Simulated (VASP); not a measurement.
Here is the system:

```yaml
crystal:
  lattice:
    - [4.82759, 0.00000, 0.00000]
    - [0.00000, 4.82759, 0.00000]
    - [0.00000, 0.00000, 4.82759]
  atoms:
    - { symbol: Ag, position: [0.75000, 0.25000, 0.75000] }
    - { symbol: Ag, position: [0.25000, 0.75000, 0.75000] }
    - { symbol: Ag, position: [0.75000, 0.75000, 0.25000] }
    - { symbol: Ag, position: [0.25000, 0.25000, 0.25000] }
    - { symbol: O, position: [0.00000, 0.00000, 0.00000] }
    - { symbol: O, position: [0.50000, 0.50000, 0.50000] }
```

Calculation: optB88-vdW, VASP's PBE PAW potentials (set 64) (plane waves; VASP). Settings: 520 eV cut-off, 7×7×7 Γ-centred mesh, first-order Methfessel-Paxton smearing of 0.10 eV, potentials Ag O.

Task: Give the stress tensor in GPa (positive for a compressed cell).

Result: 
```
-2.10   0.00   0.00
 0.00  -2.10   0.00
 0.00   0.00  -2.10
```
The pressure is its mean diagonal, -2.10 GPa.

The compound is Ag2O in the cuprite structure. This cell is one point of a volume scan, at 1.03 of the reference volume.
